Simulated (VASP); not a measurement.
A VASP calculation is set up with these files.

**INCAR**
```
SYSTEM = NiPt3
PREC = Accurate
ENCUT = 520
EDIFF = 1E-6
NELM = 60
ALGO = Normal
LREAL = .FALSE.
LASPH = .TRUE.
ISMEAR = 1
SIGMA = 0.1
GGA = PE
LMAXMIX = 6
ISPIN = 2
LORBIT = 10
LWAVE = .FALSE.
LCHARG = .FALSE.
ISIF = 2
```

File KPOINTS:
```
Automatic mesh
0
Gamma
6 6 6
0 0 0
```

POSCAR:
```
NiPt3
1
    3.8550400000     0.0000000000     0.0000000000
    0.0000000000     3.8550400000     0.0000000000
    0.0000000000     0.0000000000     3.8550400000
Ni Pt
1 3
Direct
  0.0000000000   0.0000000000   0.0000000000
  0.0000000000   0.5000000000   0.5000000000
  0.5000000000   0.0000000000   0.5000000000
  0.5000000000   0.5000000000   0.0000000000
```

POTCAR, in this order: Pt Ni (PBE.64 set). Program: vasp_std. The INCAR's line for the spin-polarised start is left out here.

Q: What happens when VASP runs on this input?

A: There is a fault: POTCAR lists the elements in another order than POSCAR. The run ends without an error. Against the sound run, the pressure falls by 25.38 GPa; the cell moment rises by 1.95 μB.

### standard output
```
 POSCAR found type information on POSCAR NiPt
 POSCAR found :  2 types and       4 ions
 Reading from existing POTCAR
 Reading from existing POTCAR
 WARNING: type information on POSCAR and POTCAR are incompatible
 POTCAR overwrites the type information in POSCAR
 typ   1 type information:  Ni Pt
 WARNING: type information on POSCAR and POTCAR are incompatible
 POTCAR overwrites the type information in POSCAR
 typ   2 type information:  Pt Ni
 LDA part: xc-table for (Slater+PW92), standard interpolation
 POSCAR, INCAR and KPOINTS ok, starting setup
 WAVECAR not read
 entering main loop
       N       E                     dE             d eps       ncg     rms          rms(c)
DAV:   1     0.264796923249E+03    0.26480E+03   -0.18523E+04  2016   0.201E+03
DAV:   2    -0.273021348573E+01   -0.26753E+03   -0.25973E+03  2022   0.378E+02
DAV:   3    -0.243169831994E+02   -0.21587E+02   -0.20444E+02  2440   0.121E+02
DAV:   4    -0.250919985777E+02   -0.77502E+00   -0.75689E+00  2159   0.218E+01
DAV:   5    -0.251052803595E+02   -0.13282E-01   -0.13267E-01  2317   0.270E+00    0.179E+01
DAV:   6    -0.280451572967E+02   -0.29399E+01   -0.47082E+01  2206   0.117E+02    0.277E+01
DAV:   7    -0.223198507708E+02    0.57253E+01   -0.43670E+01  2531   0.843E+01    0.759E+00
DAV:   8    -0.221823248165E+02    0.13753E+00   -0.13185E+00  2381   0.108E+01    0.479E+00
DAV:   9    -0.221056316725E+02    0.76693E-01   -0.58575E-01  2738   0.103E+01    0.233E+00
DAV:  10    -0.221265763877E+02   -0.20945E-01   -0.63110E-02  2097   0.279E+00    0.889E-01
DAV:  11    -0.221275455145E+02   -0.96913E-03   -0.11024E-02  2629   0.129E+00    0.208E-01
DAV:  12    -0.221275665050E+02   -0.20991E-04   -0.15303E-03  2194   0.342E-01    0.139E-01
DAV:  13    -0.221275036985E+02    0.62806E-04   -0.14884E-04  2876   0.179E-01    0.653E-02
DAV:  14    -0.221275073725E+02   -0.36740E-05   -0.52406E-05  2754   0.658E-02    0.398E-02
DAV:  15    -0.221275089192E+02   -0.15468E-05   -0.58680E-06  1932   0.313E-02    0.156E-02
DAV:  16    -0.221275095363E+02   -0.61710E-06   -0.33716E-06  1647   0.250E-02
   1 F= -.22127510E+02 E0= -.22127774E+02  d E =0.794765E-03  mag=     2.8394
```

### OUTCAR
```
------------------------ aborting loop because EDIFF is reached ----------------------------------------
  FORCE on cell =-STRESS in cart. coord.  units (eV):
  Direction    XX          YY          ZZ          XY          YZ          ZX
  --------------------------------------------------------------------------------------
  Total       -7.7639124     -7.7639124     -7.7639124      0.0000000      0.0000000     -0.0000000
  in kB     -217.1223563   -217.1223563   -217.1223563      0.0000000      0.0000000     -0.0000000
  external PRESSURE =    -217.1223563 kB  Pullay stress =       0.0000000 kB
  volume of cell :       57.29
      direct lattice vectors                 reciprocal lattice vectors
     3.855040000  0.000000000  0.000000000     0.259400681  0.000000000  0.000000000
     0.000000000  3.855040000  0.000000000     0.000000000  0.259400681  0.000000000
     0.000000000  0.000000000  3.855040000     0.000000000  0.000000000  0.259400681
 POSITION                                       TOTAL-FORCE (eV/Angst)
 -----------------------------------------------------------------------------------
      0.00000      0.00000      0.00000         0.000000      0.000000      0.000000
      0.00000      1.92752      1.92752         0.000000      0.000000      0.000000
      1.92752      0.00000      1.92752         0.000000      0.000000      0.000000
      1.92752      1.92752      0.00000         0.000000      0.000000      0.000000
 -----------------------------------------------------------------------------------
    total drift:                                0.000000      0.000000     -0.000000
  FREE ENERGIE OF THE ION-ELECTRON SYSTEM (eV)
  ---------------------------------------------------
  free  energy   TOTEN  =       -22.1275095363 eV

  energy  without entropy=      -22.1283043014  energy(sigma->0) =      -22.12777446

 total charge

# of ion       s       p       d       tot
------------------------------------------
    1        0.663   0.474   7.991   9.127
    2        0.404   0.343   8.243   8.990
    3        0.404   0.343   8.243   8.990
    4        0.404   0.343   8.243   8.990
--------------------------------------------------
tot          1.873   1.504  32.719  36.096

 magnetization (x)

# of ion       s       p       d       tot
------------------------------------------
    1       -0.007  -0.029   0.396   0.360
    2       -0.002  -0.016   0.875   0.857
    3       -0.002  -0.016   0.875   0.857
    4       -0.002  -0.016   0.875   0.857
--------------------------------------------------
tot         -0.014  -0.076   3.020   2.930
```
(Selected blocks of OUTCAR.)

To mend it, use POTCAR Ni Pt of the PBE.64 set.

The mended run (PBE GGA, plane waves, VASP's PBE PAW potentials (set 64)) converges, and its OSZICAR ends with
```
   1 F= -.24005823E+02 E0= -.24004689E+02  d E =-.340144E-02  mag=     0.8928
```

The structure comes from a computed database's NiPt3 entry (Pm-3m); how it stands against other phases isn't given here. The cell was not relaxed at this level.
